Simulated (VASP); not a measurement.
Method: LDA (Ceperley-Alder, Perdew-Zunger), VASP's LDA PAW potentials (set 64) (plane waves; VASP 6.6.1).

VASP ran on this input.

File KPOINTS:
```
Automatic mesh
0
Gamma
9 9 7
0 0 0
```

**INCAR**
```
# general
SYSTEM  = NbIr
PREC    = Accurate
ENCUT   = 300
LREAL   = .FALSE.
LASPH   = .TRUE.

# electronic loop
EDIFF   = 1E-6
NELM    = 100
ALGO    = Normal
LMAXMIX = 6

# smearing
ISMEAR  = -1
SIGMA   = 0.1

# ions
ISIF    = 2

# output
LWAVE   = .FALSE.
LCHARG  = .FALSE.
```

**POSCAR**
```
NbIr
2.878230
  1.0000000000   0.0000000000   0.0000000000
  0.0000000000   1.0000000000   0.0000000000
  0.0000000000   0.0000000000   1.3460182126
Nb Ir
1 1
direct
  0.5000000000   0.5000000000   0.5000000000
  0.0000000000   0.0000000000   0.0000000000
```

POTCAR, in this order: Nb_sv Ir (LDA.64 set). Program: vasp_std.

The resulting files:

**OSZICAR**
```
       N       E                     dE             d eps       ncg     rms          rms(c)
DAV:   1     0.143876342016E+03    0.14388E+03   -0.89533E+03  1952   0.100E+03
DAV:   2    -0.135781252661E+02   -0.15745E+03   -0.15406E+03  2227   0.404E+02
DAV:   3    -0.235594068409E+02   -0.99813E+01   -0.98254E+01  3306   0.774E+01
DAV:   4    -0.238609575941E+02   -0.30155E+00   -0.30078E+00  2222   0.127E+01
DAV:   5    -0.238782604936E+02   -0.17303E-01   -0.17292E-01  3193   0.284E+00    0.130E+01
DAV:   6    -0.228315398707E+02    0.10467E+01   -0.21357E+00  2430   0.165E+01    0.396E+00
DAV:   7    -0.227026581318E+02    0.12888E+00   -0.11768E+00  3224   0.955E+00    0.215E+00
DAV:   8    -0.226422518307E+02    0.60406E-01   -0.27384E-01  2815   0.486E+00    0.949E-01
DAV:   9    -0.226378563242E+02    0.43955E-02   -0.10429E-02  2151   0.111E+00    0.396E-01
DAV:  10    -0.226366735226E+02    0.11828E-02   -0.21395E-03  2896   0.493E-01    0.247E-02
DAV:  11    -0.226366714229E+02    0.20997E-05   -0.93135E-05  2695   0.757E-02    0.136E-02
DAV:  12    -0.226366710702E+02    0.35276E-06   -0.64617E-06  2358   0.326E-02
   1 F= -.22636671E+02 E0= -.22606304E+02  d E =-.607331E-01
```

**OUTCAR**
```
------------------------ aborting loop because EDIFF is reached ----------------------------------------
  FORCE on cell =-STRESS in cart. coord.  units (eV):
  Direction    XX          YY          ZZ          XY          YZ          ZX
  --------------------------------------------------------------------------------------
  Total       -2.7681499     -2.7681499     -2.2375173      0.0000000      0.0000000     -0.0000000
  in kB     -138.1887760   -138.1887760   -111.6990708      0.0000000      0.0000000     -0.0000000
  external PRESSURE =    -129.3588742 kB  Pullay stress =       0.0000000 kB
  volume of cell :       32.09
      direct lattice vectors                 reciprocal lattice vectors
     2.878230000  0.000000000  0.000000000     0.347435750  0.000000000  0.000000000
     0.000000000  2.878230000  0.000000000     0.000000000  0.347435750  0.000000000
     0.000000000  0.000000000  3.874150000     0.000000000  0.000000000  0.258121136
  FREE ENERGIE OF THE ION-ELECTRON SYSTEM (eV)
  ---------------------------------------------------
  free  energy   TOTEN  =       -22.6366710702 eV

  energy  without entropy=      -22.5759379237  energy(sigma->0) =      -22.60630450
```
(Selected blocks of OUTCAR.)

At this cut-off the stress carries a Pulay error, which pulls relaxed volumes low.

The structure comes from a computed database's NbIr entry (P4/mmm); how it stands against other phases isn't given here. The cell was not relaxed at this level.
